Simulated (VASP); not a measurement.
A convergence study with VASP on Gd (hcp): one setting is varied, all else stays as given below, so the limit is that of these other settings.

```yaml
crystal:
  lattice:
    - [1.81500, -3.14367, 0.00000]
    - [1.81500, 3.14367, 0.00000]
    - [0.00000, 0.00000, 5.78000]
  atoms:
    - { symbol: Gd, position: [0.33333, 0.66667, 0.25000] }
    - { symbol: Gd, position: [0.66667, 0.33333, 0.75000] }
```

Method: PBE GGA, VASP's PBE PAW potentials (set 64) (plane waves; VASP). The tightest run used: 550 eV cut-off, 21×21×11 Γ-centred mesh, tetrahedra with Blöchl corrections, potentials Gd_3.

The 4f electrons are frozen in the core of the lanthanide potential, so the 4f levels and the ferromagnetism that they drive in real Gd are missing.

The settings run are 3×3×2 mesh; 4×4×2 mesh; 5×5×3 mesh; 6×6×3 mesh; 7×7×4 mesh; 8×8×4 mesh; 9×9×5 mesh; 10×10×5 mesh; 11×11×6 mesh; 12×12×6 mesh; 13×13×7 mesh; 14×14×8 mesh; 15×15×8 mesh; 16×16×9 mesh; 17×17×9 mesh; 18×18×10 mesh; 19×19×10 mesh; 20×20×11 mesh; 21×21×11 mesh. From which on does the stress (every component) stay within 0.1 GPa of the tightest run?

From 14×14×8 mesh on: it is off by 0.04 there and by no more than 0.1 in any finer run, while 13×13×7 mesh is off by 0.11.
```csv
setting,E (eV/atom),pressure (GPa),irreducible k-points,difference judged (GPa)
3×3×2 mesh,-4.5891,-1.58,6,1.57
4×4×2 mesh,-4.5624,-0.06,8,0.14
5×5×3 mesh,-4.5654,-0.06,10,0.82
6×6×3 mesh,-4.6045,-0.47,14,0.32
7×7×4 mesh,-4.5812,-0.05,24,0.58
8×8×4 mesh,-4.5821,-0.08,30,0.43
9×9×5 mesh,-4.5834,-0.25,36,0.12
10×10×5 mesh,-4.5839,-0.24,42,0.09
11×11×6 mesh,-4.5810,-0.11,64,0.08
12×12×6 mesh,-4.5797,-0.10,76,0.07
13×13×7 mesh,-4.5794,-0.20,84,0.11
14×14×8 mesh,-4.5811,-0.13,120,0.04
15×15×8 mesh,-4.5812,-0.13,135,0.04
16×16×9 mesh,-4.5806,-0.17,150,0.03
17×17×9 mesh,-4.5805,-0.17,165,0.04
18×18×10 mesh,-4.5810,-0.13,222,0.02
19×19×10 mesh,-4.5809,-0.13,240,0.02
20×20×11 mesh,-4.5808,-0.15,264,0.01
21×21×11 mesh,-4.5809,-0.15,288,0.00
```

The compound is Gd in the hcp structure. The cell was not relaxed at this level.
